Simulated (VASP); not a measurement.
VASP runs on TeO₂ (space group Pbca) share one base input (PBEsol GGA, plane waves, VASP's PBE PAW potentials (set 64)) and change the settings named in each case.

**KPOINTS**
```
kpoints
0
Gamma
3 3 1
0.5 0.5 0.5
```

### INCAR
```
# general
SYSTEM  = TeO2
PREC    = Accurate
ENCUT   = 400
LREAL   = Auto   # projection in real space or not
LASPH   = .True.   # aspherical one-centre terms

# electronic loop
EDIFF   = 1E-6
NELM    = 100   # most electronic steps
ALGO    = Normal   # blocked Davidson
LMAXMIX = 4   # l cut-off of mixed one-centre charges

# smearing
ISMEAR  = 0   # Gaussian
SIGMA   = 0.01

# functional
GGA     = PS   # PBEsol

# ions
ISIF    = 2

# output
LWAVE   = .False.
LCHARG  = .False.
```

POSCAR:
```
TeO2
12.3005920
  0.4400768678   0.0000000000   0.0000000000
  0.0000000000   0.4570754806   0.0000000000
  0.0000000000   0.0000000000   1.0000000000
Te O
8 16
Cart
  0.2301514003   0.0549678973   0.3835500000
  0.2099254675   0.4021075833   0.6164500000
  0.4299639014   0.4021075833   0.8835500000
  0.0101129664   0.0549678973   0.1164500000
  0.0101129664   0.1735698430   0.6164500000
  0.4299639014   0.2835056376   0.3835500000
  0.2099254675   0.2835056376   0.1164500000
  0.2301514003   0.1735698430   0.8835500000
  0.3171501963   0.1882831027   0.3348400000
  0.1229266715   0.2687923779   0.6651600000
  0.3429651054   0.2687923779   0.8348400000
  0.0971117624   0.1882831027   0.1651600000
  0.0971117624   0.0402546376   0.6651600000
  0.3429651054   0.4168208430   0.3348400000
  0.1229266715   0.4168208430   0.1651600000
  0.3171501963   0.0402546376   0.8348400000
  0.1577147479   0.3044351239   0.9725400000
  0.2823621199   0.1526403567   0.0274600000
  0.0623236860   0.1526403567   0.4725400000
  0.3777531818   0.3044351239   0.5274600000
  0.3777531818   0.3811780970   0.0274600000
  0.0623236860   0.0758973836   0.9725400000
  0.2823621199   0.0758973836   0.5274600000
  0.1577147479   0.3811780970   0.4725400000
```

POTCAR, in this order: Te O (PBE.64 set). Program: vasp_std.

```
change                                                                                                         E(σ→0) (eV/atom)  pressure (GPa)  largest force (eV/Å)  −TS (eV)
-------------------------------------------------------------------------------------------------------------  ----------------  --------------  --------------------  --------
base run                                                                                                                -5.7275           -2.21                 0.570    0.0000
EDIFF = 1E-09, ENCUT = 560, KPOINTS 5×5×2 Γ-centred mesh shifted by (0.5, 0.5, 0.5)                                     -5.7179            2.08                 0.581    0.0000
ENCUT = 320, GGA removed, KPOINTS 2×2×2 Γ-centred mesh shifted by (0.5, 0.5, 0.5), POTCAR Te O (LDA.64 set)             -6.1969          -23.84                 0.276    0.0000
EDIFF = 1E-03, ENCUT = 200, ISMEAR = -1, SIGMA = 0.5, KPOINTS 8×8×8 Γ-centred mesh shifted by (0.5, 0.5, 0.5)           -5.9537         -129.75                 1.217   -1.2947
ENCUT = 200, ISMEAR = 1, SIGMA = 0.136, KPOINTS 4×4×4 Γ-centred mesh shifted by (0.5, 0.5, 0.5)                         -5.9616         -131.09                 1.212    0.0051
ISMEAR = -1, SIGMA = 0.5, KPOINTS 4×4×4 Γ-centred mesh shifted by (0.5, 0.5, 0.5)                                       -5.7104           -1.69                 0.657   -1.3136
```
 Energies of different potentials or functionals have different zeros.  Unless said otherwise, spin-orbit coupling is left out, though it shifts the bands of the heavy elements here. The large negative pressures at 200 and 320 eV are mostly Pulay stress from too small a basis, not a property of the crystal, and at 400 eV some of it remains. A cutoff of 200 eV is far too low for oxygen, so the energies and forces there are off as well.

Left out are runs that ran out of time, are held back, or changed the cell or the kind of run, fixed moments of cells without a moment, rows past the twelfth, gaps on odd meshes, pressures of charged cells and columns that move by less than the noise.

The structure comes from a computed database's TeO2 entry; how it stands against other phases isn't given here. The cell was not relaxed at this level, forces remain on its atoms, its lattice was scaled by up to 2.5 %.
